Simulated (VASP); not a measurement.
# AlSiCN (an interface model) in VASP: a series of runs

One crystal, AlSiCN (an interface model), is run at these levels: PBE; tasks: relaxation of cell and atoms, electrostatic potential.

Everything below comes from runs of VASP 6.6.1. Logs are shortened: lines on timing, memory, paths and dates and some standing lists are left out, and cuts for length are marked.

### Step 1. The structure

The cell holds a interface, 32 atoms: a = 3.102 Å, b = 5.026 Å, c = 21.494 Å, α = 90.00°, β = 90.00°, γ = 90.00°.

### Step 2. Relaxation of cell and atoms, PBE

File INCAR:

```
ALGO = Normal
EDIFF = 1E-6
EDIFFG = -0.02
ENCUT = 600
GGA = PE
IBRION = 2
ISIF = 3
ISMEAR = 0
KPAR = 8
LASPH = True
LATTICE_CONSTRAINTS = .FALSE. .FALSE. .TRUE.
LCHARG = False
LREAL = False
LWAVE = False
NELM = 80
NSW = 60
PREC = Accurate
SIGMA = 0.05
```

File KPOINTS:

```
k-points
0
Gamma
  7 4 1
```

File POSCAR:

```
AlSiCN
1.0
    3.1022835425      0.0000000000      0.0000000000
    0.0000000000      5.0256993388      0.0000000000
    0.0000000000      0.0000000000     21.4939776043
Al N Si C
8 8 8 8
Direct
    0.0000000000      0.0000000000      0.0842611881
    0.5000000000      0.0000000000      0.2106529703
    0.5000000000      0.5000000000      0.0421305941
    0.0000000000      0.5000000000      0.1685223763
    0.0000000000      0.0000000000      0.3370447525
    0.5000000000      0.0000000000      0.4634365347
    0.5000000000      0.5000000000      0.2949141584
    0.0000000000      0.5000000000      0.4213059406
    0.0000000000      0.6220000000      0.0842611881
    0.5000000000      0.6220000000      0.2106529703
    0.5000000000      0.1220000000      0.0421305941
    0.0000000000      0.1220000000      0.1685223763
    0.0000000000      0.6220000000      0.3370447525
    0.5000000000      0.6220000000      0.4634365347
    0.5000000000      0.1220000000      0.2949141584
    0.0000000000      0.1220000000      0.4213059406
    0.0000000000      0.0000000000      0.5879726073
    0.5000000000      0.0000000000      0.7115808251
    0.5000000000      0.5000000000      0.5467698680
    0.0000000000      0.5000000000      0.6703780858
    0.0000000000      0.0000000000      0.8351890429
    0.5000000000      0.0000000000      0.9587972607
    0.5000000000      0.5000000000      0.7939863036
    0.0000000000      0.5000000000      0.9175945215
    0.0000000000      0.6220000000      0.5879726073
    0.5000000000      0.6220000000      0.7115808251
    0.5000000000      0.1220000000      0.5467698680
    0.0000000000      0.1220000000      0.6703780858
    0.0000000000      0.6220000000      0.8351890429
    0.5000000000      0.6220000000      0.9587972607
    0.5000000000      0.1220000000      0.7939863036
    0.0000000000      0.1220000000      0.9175945215
```

Potentials or basis: VASP PAW PBE potentials, release 64 (Al, N, Si, C).

Run with:

```sh
$ cat potpaw_PBE.64/Al/POTCAR potpaw_PBE.64/N/POTCAR potpaw_PBE.64/Si/POTCAR potpaw_PBE.64/C/POTCAR > POTCAR
$ mpirun -np 8 vasp_std > vasp.out
```

OUTCAR:

```text
EDIFF = 1E-6
   EDIFFG = -0.02
   ENCUT = 600
   GGA = PE
   IBRION = 2
   ISIF = 3
   ISMEAR = 0
   LASPH = True
   LREAL = False
   NELM = 80
   NSW = 60
   PREC = Accurate

 ion  position               nearest neighbor table
   1  0.000  0.000  0.084-  11 1.90  11 1.90   9 1.90  12 1.91   3 3.09   3 3.09   3 3.09   3 3.09
                             4 3.10   4 3.10  22 3.11  22 3.11   2 3.13   2 3.13
   2  0.500  0.000  0.211-  12 1.90  12 1.90  10 1.90  15 1.91   4 3.09   4 3.09   4 3.09   4 3.09
                             7 3.10   7 3.10   5 3.13   5 3.13   1 3.13   1 3.13
   3  0.500  0.500  0.042-  30 1.89   9 1.90   9 1.90  11 1.90  22 3.09  22 3.09   1 3.09   1 3.09
                             1 3.09   1 3.09  24 3.09  24 3.09   4 3.13   4 3.13
   4  0.000  0.500  0.169-  10 1.90  10 1.90  12 1.90   9 1.91   2 3.09   2 3.09   2 3.09   2 3.09
                             1 3.10   1 3.10   7 3.13   7 3.13   3 3.13   3 3.13
   5  0.000  0.000  0.337-  15 1.90  15 1.90  13 1.90  16 1.91   7 3.09   7 3.09   7 3.09   7 3.09
                             8 3.10   8 3.10   2 3.13   2 3.13   6 3.13   6 3.13
   6  0.500  0.000  0.463-  27 1.89  16 1.90  16 1.90  14 1.90  19 3.09  19 3.09   8 3.09   8 3.09
                             8 3.09   8 3.09  17 3.09  17 3.09   5 3.13   5 3.13
   7  0.500  0.500  0.295-  13 1.90  13 1.90  15 1.90  10 1.91   5 3.09   5 3.09   5 3.09   5 3.09
                             2 3.10   2 3.10   4 3.13   4 3.13   8 3.13   8 3.13
   8  0.000  0.500  0.421-  14 1.90  14 1.90  16 1.90  13 1.91   6 3.09   6 3.09   6 3.09   6 3.09
                             5 3.10   5 3.10  19 3.11  19 3.11   7 3.13   7 3.13
   9  0.000  0.622  0.084-   3 1.90   3 1.90   1 1.90   4 1.91
[... 17 lines left out ...]
  22  0.500  0.000  0.959-  32 1.89  32 1.89  11 1.89  30 1.90  21 3.08  21 3.08  24 3.08  24 3.08
                            24 3.08  24 3.08   3 3.09   3 3.09   1 3.11   1 3.11
  23  0.500  0.500  0.794-  26 1.87  29 1.89  29 1.89  31 1.90  18 3.07  18 3.07  20 3.08  20 3.08
                            24 3.08  24 3.08  21 3.08  21 3.08  21 3.08  21 3.08
  24  0.000  0.500  0.918-  29 1.87  30 1.89  30 1.89  32 1.90  21 3.07  21 3.07  23 3.08  23 3.08
                            22 3.08  22 3.08  22 3.08  22 3.08   3 3.09   3 3.09
  25  0.000  0.622  0.588-  20 1.87  19 1.89  19 1.89  17 1.90
  26  0.500  0.622  0.712-  23 1.87  20 1.89  20 1.89  18 1.90
  27  0.500  0.122  0.547-  17 1.89  17 1.89   6 1.89  19 1.90
  28  0.000  0.122  0.670-  17 1.87  18 1.89  18 1.89  20 1.90
  29  0.000  0.622  0.835-  24 1.87  23 1.89  23 1.89  21 1.90
  30  0.500  0.622  0.959-  24 1.89  24 1.89   3 1.89  22 1.90
  31  0.500  0.122  0.794-  18 1.87  21 1.89  21 1.89  23 1.90
  32  0.000  0.122  0.918-  21 1.87  22 1.89  22 1.89  24 1.90

  LATTYP: Found a simple orthorhombic cell.
 ALAT       =     3.1022835425
 B/A-ratio  =     1.6200000000
 C/A-ratio  =     6.9284374912

  Lattice vectors:

 A1 = (   3.1022835425,   0.0000000000,   0.0000000000)
 A2 = (   0.0000000000,   5.0256993388,   0.0000000000)
 A3 = (   0.0000000000,   0.0000000000,  21.4939776043)

Analysis of symmetry for initial positions (statically):
=====================================================================
 Subroutine PRICEL returns:
 Original cell was already a primitive cell.

 Routine SETGRP: Setting up the symmetry group for a
 simple orthorhombic supercell.

 Subroutine GETGRP returns: Found  4 space group operations
 (whereof  2 operations were pure point group operations)
 out of a pool of  8 trial point group operations.

The static configuration has the point symmetry C_1h.
 The point group associated with its full space group is C_2v.

Analysis of symmetry for dynamics (positions and initial velocities):
=====================================================================
 Subroutine PRICEL returns:
 Original cell was already a primitive cell.

 Routine SETGRP: Setting up the symmetry group for a
 simple orthorhombic supercell.

[... 42 lines left out ...]
  volume/ion in A,a.u.               =      10.47        70.67
  Fermi-wavevector in a.u.,A,eV,Ry     =   1.187809  2.244633 19.196322  1.410890
  Thomas-Fermi vector in A             =   2.323952
   LORBIT       =      0    0 simple, 1 ext, 2 COOP (PROOUT), +10 PAW based schemes
   GGA     = PE    functional components
   LHFCALC =     F    Hartree Fock is set to
   AEXX    =    0.0000 exact exchange contribution
   IVDW    =     0    specifies the selected vdW correction
   LEPSILON=     F    determine dielectric tensor
   LRPA    =     F    only Hartree local field effects (RPA)
 conjugate gradient relaxation of ions
 non-spin polarized calculation
 Gauss-broadening in eV      SIGMA  =   0.05
  energy-cutoff  :      600.00
  volume of cell :      335.12
 maximum number of plane-waves:     11234
 NGX is ok and might be reduce to    28
   NGX = 13   NGY = 21   NGZ = 85

--------------------------------------- Ionic step        1  -------------------------------------------

 number of electron     127.9999998 magnetization

 Free energy of the ion-electron system (eV)
  ---------------------------------------------------
  ext. energy  EPLUGINS =         0.00000000
  ---------------------------------------------------
  free energy    TOTEN  =      -238.72849635 eV

  energy without entropy =     -238.72849635  energy(sigma->0) =     -238.72849635

------------------------ aborting loop because EDIFF is reached ----------------------------------------

  FORCE on cell =-STRESS in cart. coord.  units (eV):
  Direction    XX          YY          ZZ          XY          YZ          ZX
  --------------------------------------------------------------------------------------
  -------------------------------------------------------------------------------------
  Total        2.1027771      5.7306553      4.2003025      0.0000000      0.0000000      0.0000000
  in kB       10.0533089     27.3980771     20.0815098      0.0000000      0.0000000      0.0000000
  external PRESSURE =      19.1776319 kB  Pullay stress =       0.0000000 kB
[... 179 lines left out ...]
  FREE ENERGIE OF THE ION-ELECTRON SYSTEM (eV)
  ---------------------------------------------------
  free  energy   TOTEN  =      -238.9428853937 eV

  energy  without entropy=     -238.9428853937  energy(sigma->0) =     -238.94288539

[... ionic steps 4 to 21 ...]

--------------------------------------- Ionic step       22  -------------------------------------------

 number of electron     128.0000002 magnetization

------------------------ aborting loop because EDIFF is reached ----------------------------------------
[... 127 lines left out ...]
--------------------------------------- Ionic step       24  -------------------------------------------

 number of electron     128.0000001 magnetization

 Free energy of the ion-electron system (eV)
  ---------------------------------------------------
  ext. energy  EPLUGINS =         0.00000000
  ---------------------------------------------------
  free energy    TOTEN  =      -239.03558162 eV

  energy without entropy =     -239.03558162  energy(sigma->0) =     -239.03558162

 E-fermi :   8.0821     XC(G=0): -11.0802

 val. band max:        7.8501775392   @ k =   0.0000   0.0000   0.0000
 cond. band min:      10.5882853223   @ k =   0.2857   0.0000   0.0000
 fundamental gap:      2.7381077830
 Fermi energy:         8.0820892379

 k-point     1 :       0.0000    0.0000    0.0000
  band No.  band energies     occupation
      1      -8.8221      2.00000
      2      -8.6052      2.00000
      3      -8.1894      2.00000
      4      -7.5852      2.00000
      5      -7.2832      2.00000
      6      -6.7654      2.00000
[... 937 lines left out ...]
     75      12.2831      0.00000
     76      12.2831      0.00000
 [bands above 76 left out]

------------------------ aborting loop because EDIFF is reached ----------------------------------------

  FORCE on cell =-STRESS in cart. coord.  units (eV):
  Direction    XX          YY          ZZ          XY          YZ          ZX
  --------------------------------------------------------------------------------------
  -------------------------------------------------------------------------------------
  Total        1.4490799      5.4554311     -0.0799308      0.0000000      0.0000000      0.0000000
  in kB        6.9031472     25.9886598     -0.3807754      0.0000000      0.0000000      0.0000000
  external PRESSURE =      10.8370105 kB  Pullay stress =       0.0000000 kB
[... 47 lines left out ...]
  FREE ENERGIE OF THE ION-ELECTRON SYSTEM (eV)
  ---------------------------------------------------
  free  energy   TOTEN  =      -239.0355816166 eV

  energy  without entropy=     -239.0355816166  energy(sigma->0) =     -239.03558162

 reached required accuracy - stopping structural energy minimisation
```

Run time: 47 min. Hardware: 8 MPI ranks of Intel Xeon Platinum 8375C at 2.90GHz (Ice Lake), shared host; peak memory 0.73 GiB.

What came out:

| Property | Result |
| --- | --- |
| Free energy | -239.0356 eV |
| Relaxed volume | 10.51 Å³/atom |
| Relaxed cell | a = 3.102 Å, b = 5.026 Å, c = 21.571 Å, α = 90.00°, β = 90.00°, γ = 90.00° |
| Space group after relaxing (to 0.05 Å) | Pmc2_1 (No. 26) |
| Energy gained by relaxing | 9.6 meV/atom |
| Ionic steps | 24 |
| Pressure after relaxing | 1.1 GPa |
| Largest force after relaxing | 0.019 eV/Å |
| Band gap on the k mesh | 2.74 eV, indirect (least direct gap 2.91 eV) |

Forces in eV/Å, atoms in the order of the input:
```
Al   0.000  0.002  0.015
Al   0.000 -0.008 -0.007
Al   0.000  0.012  0.001
Al   0.000 -0.006 -0.006
Al   0.000 -0.006  0.006
Al   0.000  0.012 -0.001
Al   0.000 -0.008  0.007
Al   0.000  0.002 -0.015
N    0.000 -0.001 -0.003
N    0.000 -0.012  0.011
N    0.000  0.007  0.005
N    0.000  0.000 -0.019
N    0.000  0.000  0.019
N    0.000  0.007 -0.005
N    0.000 -0.012 -0.011
N    0.000 -0.001  0.003
Si   0.000  0.007  0.011
Si   0.000  0.008  0.014
Si   0.000 -0.002 -0.003
Si   0.000 -0.006 -0.007
Si   0.000 -0.006  0.007
Si   0.000 -0.002  0.003
Si   0.000  0.008 -0.014
Si   0.000  0.007 -0.011
C    0.000  0.001  0.003
C    0.000  0.001 -0.008
C    0.000 -0.008  0.003
C    0.000  0.005  0.018
C    0.000  0.005 -0.018
C    0.000 -0.008 -0.003
C    0.000  0.001  0.008
C    0.000  0.001 -0.003
```

Stress tensor (GPa, compression positive):
```
 0.69  0.00  0.00
 0.00  2.60  0.00
 0.00  0.00 -0.04
```

Step by step:
```
step  energy change (eV)  largest force (eV/Å)  pressure (GPa)  volume (Å³)
   1              0.0000                1.4940            1.92       335.12
   2             -0.1336                1.0841            0.69       337.24
   3             -0.2144                0.5332            1.04       336.42
   4             -0.2592                0.3697            1.18       336.22
   5             -0.2604                0.3292            1.16       336.25
   6             -0.2782                0.1375            1.02       336.43
   7             -0.2787                0.1492            1.00       336.46
   8             -0.2873                0.1029            0.91       336.60
   9             -0.2875                0.1224            0.90       336.62
  10             -0.2909                0.0697            1.09       336.31
  11             -0.2910                0.0710            1.14       336.23
  12             -0.2932                0.0488            1.16       336.19
  13             -0.2941                0.0838            1.19       336.15
  14             -0.2958                0.0763            1.14       336.22
  15             -0.2985                0.1125            1.02       336.44
  16             -0.3004                0.0705            1.02       336.43
  17             -0.3035                0.0658            1.04       336.40
  18             -0.3036                0.0878            1.04       336.39
  19             -0.3051                0.0654            1.07       336.35
  20             -0.3058                0.0602            1.11       336.28
  21             -0.3058                0.0530            1.10       336.30
  22             -0.3066                0.0397            1.08       336.34
  23             -0.3068                0.0472            1.06       336.37
  24             -0.3071                0.0194            1.08       336.32
```

Final structure:
```xyz
32
Lattice="3.1023 0.0000 0.0000 0.0000 5.0257 0.0000 0.0000 0.0000 21.5714" Properties=species:S:1:pos:R:3 pbc="T T T"
Al    0.0000    4.9720    1.8127
Al    1.5511    4.9837    4.5363
Al    1.5511    2.4980    0.9241
Al    0.0000    2.4727    3.6546
Al    0.0000    4.9856    7.2511
Al    1.5511    5.0108    9.9817
Al    1.5511    2.4708    6.3694
Al    0.0000    2.4592    9.0931
N     0.0000    3.0693    1.8682
N     1.5511    3.0718    4.5697
N     1.5511    0.5581    0.8737
N     0.0000    0.5580    3.6143
N     0.0000    3.0709    7.2915
N     1.5511    3.0710   10.0320
N     1.5511    0.5589    6.3361
N     0.0000    0.5564    9.0376
Si    0.0000    0.0574   12.6817
Si    1.5511    0.0440   15.3574
Si    1.5511    2.5326   11.7814
Si    0.0000    2.5536   14.4418
Si    0.0000    0.0407   18.0354
Si    1.5511    0.0197   20.6957
Si    1.5511    2.5568   17.1197
Si    0.0000    2.5702   19.7955
C     0.0000    3.1827   12.6354
C     1.5511    3.1740   15.3276
C     1.5511    0.6719   11.8259
C     0.0000    0.6596   14.4756
C     0.0000    3.1725   18.0016
C     1.5511    3.1847   20.6512
C     1.5511    0.6611   17.1495
C     0.0000    0.6698   19.8418
```

### Step 3. Electrostatic potential, PBE

This run uses another cell than the first one, of 10.51 Å³/atom, 1.004 times its volume.

File INCAR:

```
PREC = Accurate
ENCUT = 520
EDIFF = 1E-6
ISMEAR = 0
SIGMA = 0.05
LREAL = F
LASPH = T
NELM = 80
ALGO = Normal
ISIF = 2
LWAVE = F
LCHARG = T
GGA = PE
LVHAR = T
KPAR = 8
```

File KPOINTS:

```
Automatic mesh
0
Gamma
  7 4 1
```

File POSCAR:

```
AlSiCN                                  
1.0
    3.1022835425      0.0000000000      0.0000000000
    0.0000000000      5.0256993388      0.0000000000
    0.0000000000      0.0000000000     21.5713726089
  Al              N               Si              C             
     8     8     8     8
Direct
     0.0000000000000000    0.9893221689994486    0.0840330543786227
     0.5000000000000000    0.9916373312615646    0.2102945952630313
     0.5000000000000000    0.4970363713059645    0.0428398057784214
     0.0000000000000000    0.4920189076110417    0.1694209307386364
     0.0000000000000000    0.9920189076110418    0.3361461980613593
     0.5000000000000000    0.9970363713059641    0.4627273230215814
     0.5000000000000000    0.4916373312615644    0.2952725334369697
     0.0000000000000000    0.4893221689994484    0.4215340743213783
     0.0000000000000000    0.6107140261849876    0.0866032334590416
     0.5000000000000000    0.6112138393354711    0.2118395305765698
     0.5000000000000000    0.1110544636807061    0.0405047626208453
     0.0000000000000000    0.1110322741963915    0.1675504198812543
     0.0000000000000000    0.6110322741963915    0.3380167089187414
     0.5000000000000000    0.6110544636807065    0.4650623661791575
     0.5000000000000000    0.1112138393354713    0.2937275981234312
     0.0000000000000000    0.1107140261849878    0.4189638952409595
     0.0000000000000000    0.0114155570041638    0.5878944767515573
     0.5000000000000000    0.0087508075494615    0.7119350970328361
     0.5000000000000000    0.5039226871241400    0.5461592204159272
     0.0000000000000000    0.5081017407080659    0.6694889959705548
     0.0000000000000000    0.0081017407080659    0.8360781327294462
     0.5000000000000000    0.0039226871241401    0.9594079082840737
     0.5000000000000000    0.5087508075494614    0.7936320316671649
     0.0000000000000000    0.5114155570041639    0.9176726520484455
     0.0000000000000000    0.6332793709536135    0.5857479177861209
     0.5000000000000000    0.6315537048265455    0.7105544877303672
     0.5000000000000000    0.1336919751595578    0.5482222537301575
     0.0000000000000000    0.1312547740988748    0.6710540986436875
     0.0000000000000000    0.6312547740988745    0.8345130300563135
     0.5000000000000000    0.6336919751595578    0.9573448749698434
     0.5000000000000000    0.1315537048265454    0.7950126409696338
     0.0000000000000000    0.1332793709536138    0.9198192110138819
```

Potentials or basis: VASP PAW PBE potentials, release 64 (Al, N, Si, C).

Run with:

```sh
$ cat potpaw_PBE.64/Al/POTCAR potpaw_PBE.64/N/POTCAR potpaw_PBE.64/Si/POTCAR potpaw_PBE.64/C/POTCAR > POTCAR
$ mpirun -np 8 vasp_std > vasp.out
```

It took 3 min on 8 MPI ranks of Intel Xeon Platinum 8375C at 2.90GHz (Ice Lake), shared host; peak memory 0.54 GiB.

Results (log left out):

- Free energy: -239.0137 eV
- Pressure: 1.2 GPa
- Largest force: 0.020 eV/Å
- Band gap on the k mesh: 2.74 eV, indirect (least direct gap 2.91 eV)

Forces in eV/Å, atoms in the order of the input:
```
Al   0.000  0.002  0.016
Al   0.000 -0.008 -0.006
Al   0.000  0.011  0.003
Al   0.000 -0.006 -0.006
Al   0.000 -0.006  0.006
Al   0.000  0.011 -0.003
Al   0.000 -0.008  0.006
Al   0.000  0.002 -0.016
N    0.000 -0.001 -0.004
N    0.000 -0.012  0.011
N    0.000  0.007  0.005
N    0.000  0.000 -0.020
N    0.000  0.000  0.020
N    0.000  0.007 -0.005
N    0.000 -0.012 -0.011
N    0.000 -0.001  0.004
Si   0.000  0.007  0.011
Si   0.000  0.008  0.014
Si   0.000 -0.002 -0.005
Si   0.000 -0.006 -0.007
Si   0.000 -0.006  0.007
Si   0.000 -0.002  0.005
Si   0.000  0.008 -0.014
Si   0.000  0.007 -0.011
C    0.000  0.001  0.003
C    0.000  0.001 -0.008
C    0.000 -0.008  0.003
C    0.000  0.005  0.019
C    0.000  0.005 -0.019
C    0.000 -0.008 -0.003
C    0.000  0.001  0.008
C    0.000  0.001 -0.003
```

Stress tensor (GPa, compression positive):
```
0.82 0.00 0.00
0.00 2.73 0.00
0.00 0.00 0.09
```

Levels at points of the mesh, in eV from the valence-band top:
```tsv
k point	band 60	band 61	band 62	band 63	band 64	band 65	band 66	band 67	band 68	band 69
(0.00, 0.00, 0.00)	-0.49	-0.41	-0.31	-0.02	0.00	2.91	2.98	3.41	4.00	4.09
(0.00, 0.50, 0.00)	-1.32	-0.86	-0.86	-0.85	-0.85	3.38	3.38	3.76	3.76	3.81
```
